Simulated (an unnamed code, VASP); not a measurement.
# H49C25S10N15O22F10 in two plane-wave programs, part 2 of 2

Wanted: the spread between two codes on one cell, functional and k mesh. Of the first pair: The cell is taken from a series of runs on this material, whose earlier steps may have relaxed, scaled, displaced or heated it; both programs get it as it stands.

VASP 6.6.1 and the unnamed code.

So far. Step 2 (VASP: single point, PBE with D3(BJ), pair 1): The run ends at a pressure of -0.51 GPa, with forces up to 0.31 eV/Å.

## (4) Side by side

Known differences besides the potentials themselves: fixed occupations in the unnamed code, narrow Gaussian smearing in VASP; the cutoff is 420 eV in the unnamed code and 600 eV in VASP (PREC = Accurate, projectors in real space). Total energies have different zeros and are not compared.

The two programs side by side:

```csv
quantity,unnamed code,VASP,difference
pressure (GPa),-0.02,-0.51,+0.49
gap on the k mesh (eV),4.509,4.506,+0.003
```

Forces on 8 of the 131 atoms, those with the largest forces and the largest differences (eV/Å; atoms numbered as in POSCAR):

```csv
atom,"unnamed code x, y, z","VASP x, y, z"
S92,"0.005, 0.012, 0.010","-0.047, 0.184, -0.218"
S93,"0.011, 0.014, 0.000","-0.084, 0.282, -0.018"
S95,"0.005, 0.012, -0.007","-0.094, 0.243, -0.164"
S96,"-0.002, -0.014, 0.026","-0.213, 0.070, 0.199"
S97,"0.003, -0.017, 0.013","-0.158, 0.210, 0.116"
O105,"-0.002, 0.001, -0.006","0.060, 0.102, 0.265"
O111,"0.003, -0.004, -0.002","0.105, 0.031, 0.275"
O119,"0.004, -0.008, -0.006","0.097, -0.262, -0.104"
```

The forces differ by 82 meV/Å r.m.s., where the r.m.s. force is 0.007 eV/Å in the unnamed code and 0.082 eV/Å in VASP: the atoms lie near their places of rest in the unnamed code, so a percentage would say little (all taken over all components). A gap on the mesh is an upper bound, since the band edges may lie between its points.

## (5) the unnamed code: relaxation, PBE with D3(BJ)

The two programs are compared at the cell with which this relaxation starts, whose forces are those of its first step.

The structure compared here is the start of the unnamed-code relaxation; VASP solves that cell, so the two are compared at the walk's first step.

input.yaml reads:

```yaml
crystal:
  lattice:
    - [11.68592, 0.0, 0.0]
    - [0.0, 11.68592, 0.0]
    - [0.0, 0.0, 11.68592]
  atoms:
    - { symbol: C, position: [0.6391, 0.83964, 0.9256] }
    - { symbol: "N", position: [0.62515, 0.84628, 0.04818] }
    - { symbol: C, position: [0.7067, 0.82028, 0.12818] }
    - { symbol: C, position: [0.6564, 0.84849, 0.23263] }
    - { symbol: "N", position: [0.54741, 0.89126, 0.20718] }
    - { symbol: C, position: [0.4587, 0.90903, 0.28766] }
    - { symbol: C, position: [0.52917, 0.88686, 0.09742] }
    - { symbol: H, position: [0.6193, 0.9164, 0.88281] }
    - { symbol: H, position: [0.58808, 0.7688, 0.89967] }
    - { symbol: H, position: [0.72781, 0.80978, 0.91237] }
    - { symbol: H, position: [0.78739, 0.78468, 0.10077] }
    - { symbol: H, position: [0.67994, 0.82408, 0.31856] }
    - { symbol: H, position: [0.40781, 0.8351, 0.30807] }
    - { symbol: H, position: [0.39235, 0.96024, 0.2425] }
    - { symbol: H, position: [0.4936, 0.9506, 0.36706] }
    - { symbol: H, position: [0.44507, 0.89489, 0.06247] }
    - { symbol: C, position: [0.99086, 0.1992, 0.85777] }
    - { symbol: "N", position: [0.00214, 0.07867, 0.88583] }
    - { symbol: C, position: [0.95317, 0.98523, 0.8326] }
    - { symbol: C, position: [0.97182, 0.89394, 0.90097] }
    - { symbol: "N", position: [0.03472, 0.93544, 0.99779] }
    - { symbol: C, position: [0.09888, 0.88014, 0.08291] }
    - { symbol: C, position: [0.04003, 0.04823, 0.98624] }
    - { symbol: H, position: [0.07767, 0.2357, 0.82585] }
    - { symbol: H, position: [0.97263, 0.24831, 0.93654] }
    - { symbol: H, position: [0.92727, 0.22003, 0.78716] }
    - { symbol: H, position: [0.9058, 0.99572, 0.75714] }
    - { symbol: H, position: [0.94156, 0.80928, 0.89822] }
    - { symbol: H, position: [0.13437, 0.79615, 0.04465] }
    - { symbol: H, position: [0.04531, 0.86248, 0.15466] }
    - { symbol: H, position: [0.16404, 0.94065, 0.11288] }
    - { symbol: H, position: [0.07502, 0.10447, 0.05403] }
    - { symbol: C, position: [0.27921, 0.4429, 0.39186] }
    - { symbol: "N", position: [0.22872, 0.48896, 0.49306] }
    - { symbol: C, position: [0.17234, 0.428, 0.57632] }
    - { symbol: C, position: [0.13961, 0.50182, 0.6624] }
    - { symbol: "N", position: [0.18082, 0.60531, 0.63227] }
    - { symbol: C, position: [0.15027, 0.70589, 0.7067] }
    - { symbol: C, position: [0.23668, 0.59893, 0.52843] }
    - { symbol: H, position: [0.28315, 0.50093, 0.31819] }
    - { symbol: H, position: [0.24006, 0.36007, 0.3684] }
    - { symbol: H, position: [0.36914, 0.42687, 0.40739] }
    - { symbol: H, position: [0.16743, 0.34121, 0.54931] }
    - { symbol: H, position: [0.08819, 0.48979, 0.73973] }
    - { symbol: H, position: [0.0648, 0.72073, 0.69491] }
    - { symbol: H, position: [0.20029, 0.78542, 0.68287] }
    - { symbol: H, position: [0.15372, 0.68336, 0.7956] }
    - { symbol: H, position: [0.28344, 0.66547, 0.48359] }
    - { symbol: C, position: [0.40145, 0.97856, 0.67351] }
    - { symbol: "N", position: [0.44537, 0.09343, 0.67354] }
    - { symbol: C, position: [0.52135, 0.13713, 0.59079] }
    - { symbol: C, position: [0.52496, 0.25243, 0.60523] }
    - { symbol: "N", position: [0.45801, 0.27713, 0.70305] }
    - { symbol: C, position: [0.45686, 0.39322, 0.74775] }
    - { symbol: C, position: [0.40607, 0.18355, 0.73811] }
    - { symbol: H, position: [0.45948, 0.92614, 0.7215] }
    - { symbol: H, position: [0.39951, 0.94464, 0.58703] }
    - { symbol: H, position: [0.32209, 0.97188, 0.71948] }
    - { symbol: H, position: [0.55065, 0.07775, 0.52072] }
    - { symbol: H, position: [0.55536, 0.31853, 0.55306] }
    - { symbol: H, position: [0.41384, 0.44884, 0.68891] }
    - { symbol: H, position: [0.54658, 0.41475, 0.75249] }
    - { symbol: H, position: [0.41775, 0.40067, 0.8358] }
    - { symbol: H, position: [0.34599, 0.18089, 0.80496] }
    - { symbol: C, position: [0.99097, 0.6086, 0.33527] }
    - { symbol: "N", position: [0.93608, 0.49867, 0.35091] }
    - { symbol: C, position: [0.87458, 0.46603, 0.44674] }
    - { symbol: C, position: [0.83673, 0.35664, 0.42403] }
    - { symbol: "N", position: [0.87738, 0.32682, 0.31959] }
    - { symbol: C, position: [0.86126, 0.20892, 0.27197] }
    - { symbol: C, position: [0.92936, 0.41776, 0.26998] }
    - { symbol: H, position: [0.00556, 0.65357, 0.41399] }
    - { symbol: H, position: [0.93318, 0.65901, 0.2812] }
    - { symbol: H, position: [0.07567, 0.5837, 0.29668] }
    - { symbol: H, position: [0.86901, 0.52412, 0.51978] }
    - { symbol: H, position: [0.7934, 0.29149, 0.47217] }
    - { symbol: H, position: [0.91675, 0.14848, 0.31061] }
    - { symbol: H, position: [0.87823, 0.20752, 0.18667] }
    - { symbol: H, position: [0.77751, 0.18466, 0.30921] }
    - { symbol: H, position: [0.97181, 0.41592, 0.18753] }
    - { symbol: "N", position: [0.35704, 0.50351, 0.03915] }
    - { symbol: S, position: [0.35993, 0.63545, 0.07438] }
    - { symbol: O, position: [0.32802, 0.66046, 0.19274] }
    - { symbol: O, position: [0.31906, 0.7217, 0.99508] }
    - { symbol: F, position: [0.50059, 0.65294, 0.08465] }
    - { symbol: S, position: [0.22954, 0.46274, 0.03239] }
    - { symbol: O, position: [0.16412, 0.45803, 0.14232] }
    - { symbol: O, position: [0.20798, 0.35847, 0.97774] }
    - { symbol: F, position: [0.168, 0.55532, 0.95703] }
    - { symbol: "N", position: [0.08862, 0.06849, 0.43069] }
    - { symbol: S, position: [0.19453, 0.98477, 0.41265] }
    - { symbol: O, position: [0.30219, 0.03856, 0.43865] }
    - { symbol: O, position: [0.19374, 0.91393, 0.31002] }
    - { symbol: F, position: [0.17657, 0.8905, 0.51314] }
    - { symbol: S, position: [0.05759, 0.08655, 0.56229] }
    - { symbol: O, position: [0.95218, 0.14992, 0.58473] }
    - { symbol: O, position: [0.15184, 0.11437, 0.64061] }
    - { symbol: F, position: [0.02717, 0.96008, 0.6077] }
    - { symbol: "N", position: [0.72426, 0.52558, 0.91663] }
    - { symbol: S, position: [0.78969, 0.51972, 0.02853] }
    - { symbol: O, position: [0.72127, 0.52788, 0.13105] }
    - { symbol: O, position: [0.89819, 0.57814, 0.03763] }
    - { symbol: F, position: [0.82905, 0.39115, 0.02933] }
    - { symbol: S, position: [0.80544, 0.50308, 0.81196] }
    - { symbol: O, position: [0.86405, 0.60447, 0.77462] }
    - { symbol: O, position: [0.75803, 0.42559, 0.7224] }
    - { symbol: F, position: [0.91096, 0.43148, 0.86114] }
    - { symbol: "N", position: [0.70987, 0.68275, 0.56515] }
    - { symbol: S, position: [0.58671, 0.65634, 0.59085] }
    - { symbol: O, position: [0.5051, 0.69218, 0.50204] }
    - { symbol: O, position: [0.55535, 0.66423, 0.70912] }
    - { symbol: F, position: [0.57269, 0.52731, 0.57588] }
    - { symbol: S, position: [0.72114, 0.82054, 0.57507] }
    - { symbol: O, position: [0.71756, 0.8571, 0.694] }
    - { symbol: O, position: [0.6656, 0.88949, 0.49157] }
    - { symbol: F, position: [0.85448, 0.84748, 0.54956] }
    - { symbol: "N", position: [0.58479, 0.28235, 0.09508] }
    - { symbol: S, position: [0.60853, 0.1813, 0.00559] }
    - { symbol: O, position: [0.51148, 0.128, 0.95124] }
    - { symbol: O, position: [0.7065, 0.10621, 0.0184] }
    - { symbol: F, position: [0.65815, 0.26685, 0.9118] }
    - { symbol: S, position: [0.50513, 0.24277, 0.19304] }
    - { symbol: O, position: [0.39101, 0.19678, 0.16781] }
    - { symbol: O, position: [0.50589, 0.3256, 0.28636] }
    - { symbol: F, position: [0.57166, 0.13649, 0.24418] }
    - { symbol: O, position: [0.15323, 0.2336, 0.20552] }
    - { symbol: H, position: [0.22904, 0.19605, 0.19264] }
    - { symbol: H, position: [0.15297, 0.31076, 0.16853] }
    - { symbol: O, position: [0.6535, 0.51652, 0.33888] }
    - { symbol: H, position: [0.59062, 0.4624, 0.31793] }
    - { symbol: H, position: [0.70341, 0.53002, 0.27068] }
kpoints:
  mp_grid: { grid: [1, 1, 1] }
hamiltonian:
  xc: pbe
  dispersion: d3bj
scf:
  occupations: { method: fixed }
output:
  forces: true
relax:
  f_tol: 0.05
  max_steps: 200
```

Command:

```bash
> dft run input.yaml --threads 4 --pin off --max-ram 8192MiB --backend cpu --events-out ev --progress --plain --runs-dir out
```

Numbers of over 12 decimals in the logs are rounded to 6 here.

The program printed:

```text
[...]
Crystal: 131 atoms, lattice volume = 1595.838 Å³
Basis set: ecut = 420 eV, 31343 PW (Γ), exchange–correlation on 160×160×160 points (8 copies of the dense FFT grid, shifted against one another)
Bands: 374, of which v1, the nominal top of the filled ones, is band 243 counted from 1 (242 counted from 0)
Symmetry: 1 space group operations
[...]
k-points: 1
[...]
- { symbol: F, position: [0.680127, 0.227841, 0.870055] }
    - { symbol: S, position: [0.484115, 0.244662, 0.140441] }
    - { symbol: O, position: [0.399424, 0.154360, 0.129298] }
    - { symbol: O, position: [0.447947, 0.354280, 0.183553] }
    - { symbol: F, position: [0.569411, 0.195669, 0.239822] }
    - { symbol: O, position: [0.151188, 0.202760, 0.175861] }
    - { symbol: H, position: [0.231580, 0.179942, 0.173270] }
    - { symbol: H, position: [0.152695, 0.282996, 0.151968] }
    - { symbol: O, position: [0.665256, 0.481483, 0.265707] }
    - { symbol: H, position: [0.592963, 0.444270, 0.282634] }
    - { symbol: H, position: [0.656442, 0.500498, 0.184742] }
```

It took 8.3 min on 4 threads of Intel Xeon Platinum 8559C (Emerald Rapids), shared host; peak memory 1.9 GiB.

## (6) VASP: single point, PBE with D3(BJ), start cell, pair 2

The same cell, functional and mesh now go to VASP, with its own data sets.

INCAR reads:

```
SYSTEM = H49C25S10N15O22F10
PREC = Accurate
ENCUT = 520
EDIFF = 1E-06
NELM = 120
ISMEAR = 0
SIGMA = 0.01
LREAL = Auto
ALGO = Normal
GGA = PE
IVDW = 12
NBANDS = 336
LORBIT = 11
LWAVE = .FALSE.
LCHARG = .FALSE.
ISIF = 2
LASPH = .TRUE.
GGA_COMPAT = .FALSE.
EFERMI = MIDGAP
NCORE = 4
```

POSCAR reads:

```
H49C25S10N15O22F10
1.0
   11.6859200000      0.0000000000      0.0000000000
    0.0000000000     11.6859200000      0.0000000000
    0.0000000000      0.0000000000     11.6859200000
C N H S O F
25 15 49 10 22 10
Direct
    0.6391024412      0.8396429207      0.9256010652
    0.7066966058      0.8202777359      0.1281798951
    0.6563967578      0.8484911757      0.2326303791
    0.4586973041      0.9090341197      0.2876624177
    0.5291667237      0.8868621384      0.0974163780
    0.9908590851      0.1991969824      0.8577672960
    0.9531727070      0.9852283774      0.8326002574
    0.9718190780      0.8939390309      0.9009731369
    0.0988796774      0.8801360954      0.0829117434
    0.0400310801      0.0482289798      0.9862381396
    0.2792077988      0.4429005162      0.3918561825
    0.1723441543      0.4280022454      0.5763174829
    0.1396124567      0.5018175719      0.6624039870
    0.1502663034      0.7058922190      0.7066966058
    0.2366779851      0.5989258869      0.5284307954
    0.4014489231      0.9785622356      0.6735113709
    0.5213539028      0.1371308378      0.5907878883
    0.5249565289      0.2524319865      0.6052326218
    0.4568574832      0.3932167942      0.7477460054
    0.4060698687      0.1835542259      0.7381104783
    0.9909703301      0.6086042006      0.3352667141
    0.8745824034      0.4660309158      0.4467427468
    0.8367334365      0.3566428659      0.4240316552
    0.8612586771      0.2089180826      0.2719683174
    0.9293577228      0.4177591495      0.2699830223
    0.6251540315      0.8462833906      0.0481776360
    0.5474109013      0.8912605939      0.2071809494
    0.0021393266      0.0786673193      0.8858267043
    0.0347169928      0.9354419678      0.9977905034
    0.2287196900      0.4889559401      0.4930634473
[... 95 atom lines left out ...]
    0.8290489752      0.3911459260      0.0293258896
    0.9109595137      0.4314765119      0.8611388748
    0.5726891849      0.5273097882      0.5758810603
    0.8544812903      0.8474814135      0.5495587853
    0.6581510057      0.2668510481      0.9117981297
    0.5716623081      0.1364890398      0.2441827430
```

KPOINTS reads:

```
Automatic mesh
0
Gamma
1 1 1
0 0 0
```

Potentials, in the order of the species: C, N, H, S, O and F (PBE family, release 64).

Command:

```bash
> mpirun -np 16 vasp_gam
```

The program printed:

```text
[... set-up lines as in an earlier step ...]
 entering main loop
       N       E                     dE             d eps       ncg     rms          rms(c)
DAV:   1     0.421646010167E+04    0.42165E+04   -0.27241E+05   704   0.137E+03
DAV:   2    -0.393347097266E+03   -0.46098E+04   -0.44074E+04   824   0.335E+02
DAV:   3    -0.820330268052E+03   -0.42698E+03   -0.42303E+03   816   0.108E+02
DAV:   4    -0.829913225588E+03   -0.95830E+01   -0.95215E+01   824   0.176E+01
[...]
DAV:  19    -0.750182440801E+03    0.54531E-05   -0.37769E-06   712   0.880E-03    0.362E-03
DAV:  20    -0.750182439687E+03    0.11137E-05   -0.42652E-06   776   0.545E-03    0.295E-03
DAV:  21    -0.750182439271E+03    0.41640E-06   -0.42397E-07   544   0.233E-03
   1 F= -.75846263E+03 E0= -.75846263E+03  d E =0.000000E+00
```

From OUTCAR (step 6):

```text
  FREE ENERGIE OF THE ION-ELECTRON SYSTEM (eV)
  ---------------------------------------------------
  free  energy   TOTEN  =      -758.4626300416 eV

  energy  without entropy=     -758.4626300416  energy(sigma->0) =     -758.46263004
```

The run ends at a pressure of 1.31 GPa, with forces up to 5.6 eV/Å.

## (7) Differences

What differs besides the data sets and the points named for the pairs above, as far as they apply: the cutoff is 420 eV in the unnamed code and 520 eV in VASP (PREC = Accurate, projectors in real space). Total energies have different zeros and are not compared.

Forces on 9 of the 131 atoms, those with the largest forces and the largest differences (eV/Å; atoms numbered as in POSCAR):

```csv
atom,"unnamed code x, y, z","VASP x, y, z"
C24,"-1.403, 1.356, 3.679","-1.395, 1.352, 3.661"
N39,"3.681, 1.903, -1.270","3.413, 1.929, -1.206"
S90,"1.615, 2.473, 2.911","1.374, 2.555, 2.887"
S91,"-2.338, -0.623, 3.753","-2.289, -1.085, 3.683"
S94,"1.289, 0.477, 4.034","1.200, 0.731, 4.057"
S95,"-0.067, -0.917, -4.247","-0.149, -0.660, -4.323"
S96,"-5.717, -0.232, -0.701","-5.619, -0.022, -0.578"
O103,"0.966, -2.559, -2.773","1.059, -2.122, -2.551"
O115,"-0.936, 0.467, -1.143","-0.757, 0.261, -0.899"
```

The forces differ by 81 meV/Å r.m.s., which is 7.5 % of the r.m.s. force of 1.087 eV/Å (both taken over all components).

## (8) the unnamed code: relaxation, PBE with D3(BJ)

This run makes the geometry at which the two programs are then compared.

The structure compared here is the end of the unnamed-code relaxation.

This is the run of step 5 again, met here at its other cell.

## (9) VASP: single point, PBE with D3(BJ), relaxed atoms in a fixed cell, pair 3

The same cell, functional and mesh now go to VASP, with its own data sets.

INCAR is that of step 6.

POSCAR reads:

```
H49C25S10N15O22F10
1.0
   11.6859200000      0.0000000000      0.0000000000
    0.0000000000     11.6859200000      0.0000000000
    0.0000000000      0.0000000000     11.6859200000
C N H S O F
25 15 49 10 22 10
Direct
    0.6073400000      0.8147800000      0.9355500000
    0.6802500000      0.7953400000      0.1386200000
    0.6435800000      0.8324900000      0.2432100000
    0.4749400000      0.9502900000      0.3121400000
    0.5249300000      0.9002200000      0.1119800000
    0.9807000000      0.1786100000      0.9255100000
    0.9191700000      0.9746400000      0.8862800000
    0.9365400000      0.8718200000      0.9391200000
    0.0385500000      0.8070600000      0.1182500000
    0.0289000000      0.0048100000      0.0385200000
    0.2753300000      0.3988000000      0.3792900000
    0.2078400000      0.4016500000      0.5846900000
    0.1871800000      0.4853100000      0.6638100000
    0.1973500000      0.7010500000      0.6654400000
    0.2397200000      0.5696000000      0.5022800000
    0.4437300000      0.0850300000      0.6557900000
    0.5654700000      0.2573800000      0.6083100000
    0.5757300000      0.3658800000      0.6512400000
    0.4783300000      0.4769600000      0.8099800000
    0.4373900000      0.2778800000      0.7465400000
    0.9327300000      0.5172200000      0.2927900000
    0.8980900000      0.3610300000      0.4374700000
    0.8762000000      0.2463300000      0.4319100000
    0.8666200000      0.0998000000      0.2737900000
    0.9044900000      0.3091600000      0.2554500000
    0.6046300000      0.8378800000      0.0582800000
    0.5467200000      0.8978100000      0.2244400000
    0.9776900000      0.0558100000      0.9491400000
    0.0045600000      0.8926200000      0.0337600000
    0.2397700000      0.4561000000      0.4847100000
[... 95 atom lines left out ...]
    0.8301900000      0.4082200000      0.0106300000
    0.9464100000      0.4274900000      0.7768400000
    0.6441500000      0.6476000000      0.5013100000
    0.8208900000      0.8591400000      0.5344000000
    0.6801300000      0.2278400000      0.8700600000
    0.5694100000      0.1956700000      0.2398200000
```

KPOINTS is that of step 6.

Command:

```bash
> mpirun -np 16 vasp_gam
```

The program printed:

```text
[... set-up lines as in an earlier step ...]
 entering main loop
       N       E                     dE             d eps       ncg     rms          rms(c)
DAV:   1     0.422971785422E+04    0.42297E+04   -0.27173E+05   704   0.137E+03
DAV:   2    -0.400991435158E+03   -0.46307E+04   -0.44325E+04   840   0.335E+02
DAV:   3    -0.826573280745E+03   -0.42558E+03   -0.42181E+03   824   0.108E+02
DAV:   4    -0.836183277732E+03   -0.96100E+01   -0.95471E+01   848   0.176E+01
[...]
DAV:  18    -0.759075625832E+03    0.27127E-05   -0.56058E-06   768   0.781E-03    0.468E-03
DAV:  19    -0.759075624608E+03    0.12241E-05   -0.12024E-06   608   0.453E-03    0.220E-03
DAV:  20    -0.759075624049E+03    0.55866E-06   -0.58727E-07   552   0.332E-03
   1 F= -.76745096E+03 E0= -.76745096E+03  d E =0.000000E+00
```

From OUTCAR (step 9):

```text
  FREE ENERGIE OF THE ION-ELECTRON SYSTEM (eV)
  ---------------------------------------------------
  free  energy   TOTEN  =      -767.4509631689 eV

  energy  without entropy=     -767.4509631689  energy(sigma->0) =     -767.45096317
```

The run ends at a pressure of -0.41 GPa, with forces up to 0.31 eV/Å.

## (10) Differences

Both answers:

```csv
quantity,unnamed code,VASP,difference
gap on the k mesh (eV),4.509,4.505,+0.004
```

Forces on 7 of the 131 atoms, those with the largest forces and the largest differences (eV/Å; atoms numbered as in POSCAR):

```csv
atom,"unnamed code x, y, z","VASP x, y, z"
S92,"0.004, 0.009, 0.012","-0.050, 0.189, -0.216"
S93,"0.011, 0.013, -0.001","-0.086, 0.283, -0.024"
S94,"0.013, 0.016, 0.005","-0.117, 0.263, 0.021"
S95,"0.005, 0.009, -0.004","-0.100, 0.248, -0.161"
S96,"-0.005, -0.016, 0.026","-0.214, 0.077, 0.201"
S97,"0.002, -0.011, 0.013","-0.165, 0.211, 0.115"
S98,"0.003, -0.007, 0.002","-0.071, -0.237, 0.150"
```

The forces differ by 81 meV/Å r.m.s., where the r.m.s. force is 0.007 eV/Å in the unnamed code and 0.081 eV/Å in VASP: the atoms lie near their places of rest in the unnamed code, so a percentage would say little (all taken over all components). A gap on the mesh is an upper bound, since the band edges may lie between its points.

## (11) Outcome

* r.m.s. force difference (single point, PBE with D3(BJ), pair 1): 82 meV/Å
* r.m.s. force difference (single point, PBE with D3(BJ), start cell, pair 2): 7.5 % of the r.m.s. force
* r.m.s. force difference (single point, PBE with D3(BJ), relaxed atoms in a fixed cell, pair 3): 81 meV/Å

The r.m.s. force difference is 82 meV/Å (single point, PBE with D3(BJ), pair 1), beyond the 12 meV/Å picked in this series as the mark of a large difference. What causes the difference of the single point, PBE with D3(BJ), pair 1 pair stays open here. What causes the difference of the single point, PBE with D3(BJ), start cell, pair 2 pair stays open here. What causes the difference of the single point, PBE with D3(BJ), relaxed atoms in a fixed cell, pair 3 pair stays open here. Pairs 1 and 3 hold one cell, so they aren't independent. How closely two codes agree says nothing of how well the functional describes the real material.

[Lines on the potential files, build, host, timing and source positions are cut from VASP's logs without a mark.]

[Logs are printed without paths, hosts, clocks, repeated set-up lines and the standing remarks that a program may print on its own settings, such as how far it seeks lower states.]

[Hosts, paths, dates, database ids (printed as entryN), source tags and the programs' standing remarks are cut or masked in the printed files.]

[VASP runs that did not converge can be left out without a line of their own.]
